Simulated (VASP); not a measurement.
OSZICAR of a VASP run on CuSi₆₄:

OSZICAR:
```
       N       E                     dE             d eps       ncg     rms          rms(c)
DAV:   1    -0.330471614369E+03   -0.33047E+03   -0.12293E-04   984   0.120E-01    0.259E-02
RMM:   2    -0.330471610002E+03    0.43669E-05   -0.21373E-04   717   0.498E-02    0.235E-02
RMM:   3    -0.330471599178E+03    0.10824E-04   -0.51317E-05   599   0.257E-02    0.198E-03
RMM:   4    -0.330471599901E+03   -0.72261E-06   -0.11646E-05   669   0.632E-03    0.220E-03
RMM:   5    -0.330471599890E+03    0.11263E-07   -0.14390E-06   473   0.459E-03
   1 F= -.33047160E+03 E0= -.33044800E+03  d E =-.472055E-01  mag=     1.0000
```

Task: Which electronic solver shows in the log?

Result: It is blocked Davidson (ALGO = Normal, or the opening steps of other solvers) and then RMM-DIIS (ALGO = Fast or VeryFast). The INCAR had ALGO = Fast.

Task: How was spin treated?

Result: Collinear spin (ISPIN = 2): the summary line carries one mag value, 1.00 μB in the cell.

Task: Can the final energy be trusted as converged?

Result: The run converged. It stopped with EDIFF = 1E-6, NELM = 100 (PBE GGA, plane waves, VASP's PBE PAW potentials (set 64)). The cell is charged, with a uniform compensating background.  The supercell is sampled at Γ alone, which is coarse: total energies, pressure and levels can be off, energies of defects by several tenths of an eV.

The cell is a supercell with a defect, built from Si (diamond): Cu_i, charge -2. The total moment is imposed (NUPDOWN), so this need not be the lowest spin state.
